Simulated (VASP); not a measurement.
A 71-atom supercell of ZnO (wurtzite) holds F on the O site with a neighbouring Zn vacancy in charge state +1. It is relaxed twice, once without spin polarisation and once with spin polarisation and the total moment held at 2 μB. Calculation: PBE GGA, VASP's PBE PAW potentials (set 64) (plane waves; VASP). Run with PREC = Normal, LREAL = Auto, ISYM = 0, NELECT = 636.0, EDIFF = 1E-5, 400 eV cut-off, 1×1×1 Γ-centred mesh, Gaussian smearing of 0.050 eV, potentials Zn O F.

The cell is charged, with a uniform compensating background. The supercell is sampled at Γ alone, which is coarse: total energies, pressure and levels can be off, energies of defects by several tenths of an eV.

Task: Which of the two states lies lower, and by how much?

Result: The state with 2 μB lies lower, by 0.05 eV. That is within the error of the method. The smearing leaves levels partly filled, and an open-shell state with zero total moment was not tried, so this does not settle the ground state's spin.

The cell is a supercell with a defect, built from ZnO (wurtzite).
